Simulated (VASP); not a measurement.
Given:

```
Al31O47
1.0
    9.17585    -4.80660     0.00041
    9.17585     4.80660     0.00041
    6.65764     0.00000     7.93570
Al O
31 47
Direct
  0.17600   0.17600   0.17600
  0.07400   0.07400   0.07400
  0.32271   0.32575   0.32084
  0.42600   0.42600   0.92600
  0.17600   0.17600   0.67600
  0.07400   0.07400   0.57400
  0.32400   0.32400   0.82400
  0.42600   0.92600   0.42600
  0.17600   0.67600   0.17600
  0.07400   0.57400   0.07400
  0.32400   0.82400   0.32400
  0.42600   0.92600   0.92600
  0.17600   0.67600   0.67600
  0.08027   0.57589   0.56881
  0.32400   0.82400   0.82400
  0.92600   0.42600   0.42600
  0.67600   0.17600   0.17600
  0.57400   0.07400   0.07400
  0.82400   0.32400   0.32400
  0.92600   0.42600   0.92600
  0.67600   0.17600   0.67600
  0.57509   0.07017   0.57406
  0.82400   0.32400   0.82400
  0.92600   0.92600   0.42600
  0.67600   0.67600   0.17600
  0.57516   0.56983   0.07693
  0.82400   0.82400   0.32400
  0.92600   0.92600   0.92600
  0.67600   0.67600   0.67600
  0.57400   0.57400   0.57400
  0.82400   0.82400   0.82400
  0.22200   0.02800   0.37500
  0.02800   0.37500   0.22200
  0.27800   0.47200   0.12500
  0.12500   0.27800   0.47200
  0.47200   0.12500   0.27800
  0.37500   0.22200   0.02800
  0.22200   0.02800   0.87500
  0.02800   0.37500   0.72200
  0.12500   0.27800   0.97200
  0.47200   0.12500   0.77800
  0.36928   0.22505   0.53312
  0.22041   0.53467   0.37048
  0.02800   0.87500   0.22200
  0.27800   0.97200   0.12500
  0.12500   0.77800   0.47200
  0.47483   0.62126   0.27383
  0.37500   0.72200   0.02800
  0.22200   0.52800   0.87500
  0.02800   0.87500   0.72200
  0.27800   0.97200   0.62500
  0.12500   0.77800   0.97200
  0.47200   0.62500   0.77800
  0.37500   0.72200   0.52800
  0.72200   0.02800   0.37500
  0.53182   0.37201   0.21760
  0.77800   0.47200   0.12500
  0.62680   0.27552   0.47043
  0.97200   0.12500   0.27800
  0.87500   0.22200   0.02800
  0.72200   0.02800   0.87500
  0.52800   0.37500   0.72200
  0.77800   0.47200   0.62500
  0.62500   0.27800   0.97200
  0.97200   0.12500   0.77800
  0.87500   0.22200   0.52800
  0.72200   0.52800   0.37500
  0.52800   0.87500   0.22200
  0.77800   0.97200   0.12500
  0.62500   0.77800   0.47200
  0.97200   0.62500   0.27800
  0.87500   0.72200   0.02800
  0.72200   0.52800   0.87500
  0.52800   0.87500   0.72200
  0.77800   0.97200   0.62500
  0.62500   0.77800   0.97200
  0.97200   0.62500   0.77800
  0.87500   0.72200   0.52800
```
Cell charge -1.

These are PBE GGA, VASP's PBE PAW potentials (set 64) (plane waves; VASP 6.6.1) values and carry that method's errors. Settings: PREC = Normal, LREAL = Auto, ISYM = 0, NELECT = 376.0, EDIFF = 1E-5, 400 eV cut-off, 1×1×1 Γ-centred mesh, Gaussian smearing of 0.050 eV, potentials Al O. Starting moments (MAGMOM): 78*0.0256. The cell's moment is fixed (NUPDOWN = 2). This triplet is an excited state of the defect, not its ground state: the highest filled spin-up level (8.35 eV) lies above the lowest empty spin-down level (6.06 eV). The relaxation is that of the triplet.

The cell is charged, with a uniform compensating background. The supercell is sampled at Γ alone, which is coarse: total energies, pressure and levels can be off, energies of defects by several tenths of an eV.

Q: The ions are relaxed. Predict the relaxed structure.

A: 
```
Al31O47
1.0
    9.17585    -4.80660     0.00041
    9.17585     4.80660     0.00041
    6.65764     0.00000     7.93570
Al O
31 47
Direct
  0.17562   0.17473   0.17780
  0.07446   0.07330   0.07370
  0.33159   0.33197   0.33175
  0.42507   0.42718   0.92931
  0.17458   0.17623   0.67677
  0.07585   0.07600   0.57236
  0.32482   0.32199   0.82806
  0.42682   0.92926   0.42376
  0.17602   0.67642   0.17518
  0.07371   0.57314   0.07674
  0.32519   0.82090   0.32436
  0.42847   0.92397   0.92455
  0.17192   0.68003   0.67990
  0.07589   0.57508   0.56307
  0.32454   0.82413   0.82398
  0.92815   0.42455   0.42675
  0.67665   0.17467   0.17515
  0.57274   0.07547   0.07453
  0.82294   0.32490   0.32328
  0.92565   0.42753   0.92457
  0.67759   0.17597   0.67485
  0.56457   0.08992   0.56720
  0.82272   0.32549   0.82403
  0.92306   0.92660   0.42710
  0.67602   0.67684   0.17556
  0.56807   0.56351   0.08953
  0.82232   0.82406   0.32476
  0.92588   0.92729   0.92596
  0.67423   0.67774   0.67825
  0.57392   0.57315   0.57326
  0.82435   0.82383   0.82474
  0.22190   0.02563   0.37577
  0.02832   0.37401   0.22194
  0.27611   0.47335   0.12519
  0.12548   0.27730   0.47224
  0.47213   0.12535   0.27684
  0.37354   0.22227   0.02902
  0.22049   0.02715   0.87618
  0.03182   0.37697   0.72009
  0.12442   0.27875   0.97200
  0.46964   0.12636   0.77884
  0.36954   0.21084   0.53394
  0.20908   0.53349   0.37241
  0.02726   0.87562   0.22205
  0.27876   0.97182   0.12439
  0.12827   0.77117   0.47448
  0.47799   0.63995   0.26126
  0.37551   0.72158   0.02755
  0.22155   0.52955   0.87553
  0.02725   0.87722   0.72180
  0.27720   0.96618   0.62639
  0.12432   0.77959   0.97113
  0.47188   0.62469   0.77847
  0.37440   0.71639   0.52922
  0.72157   0.02790   0.37476
  0.53350   0.36979   0.20764
  0.78016   0.47037   0.12425
  0.64205   0.26174   0.47595
  0.97392   0.12307   0.27844
  0.87693   0.22082   0.02604
  0.72154   0.02857   0.87515
  0.52579   0.37601   0.72029
  0.77838   0.47234   0.62497
  0.62700   0.27643   0.96556
  0.97184   0.12576   0.77920
  0.87743   0.22146   0.53026
  0.72209   0.52723   0.37522
  0.52974   0.87658   0.22232
  0.77946   0.97145   0.12439
  0.62351   0.77794   0.47254
  0.96636   0.62727   0.27703
  0.87590   0.72143   0.02717
  0.72216   0.52841   0.87550
  0.52766   0.87732   0.72043
  0.78057   0.96824   0.62659
  0.62737   0.78047   0.96795
  0.97626   0.62358   0.77642
  0.87291   0.72291   0.52845
```
Cell charge -1. The cell ends with 2.00 μB, on the first 30 sites 0.00 0.00 0.00 0.00 0.00 0.00 0.07 0.00 0.00 0.00 0.00 0.00 0.03 0.02 0.00 0.00 0.00 0.00 0.00 0.00 0.00 0.00 0.00 0.00 0.00 0.00 0.00 0.00 0.00 0.00 μB.

Q: How much energy does the relaxation gain?

A: The energy (σ→0) changes by -23.4 meV/atom, in 14 ionic steps.

The cell is a supercell with a defect, built from Al2O3 (corundum): vac_Al-vac_O, charge -1.
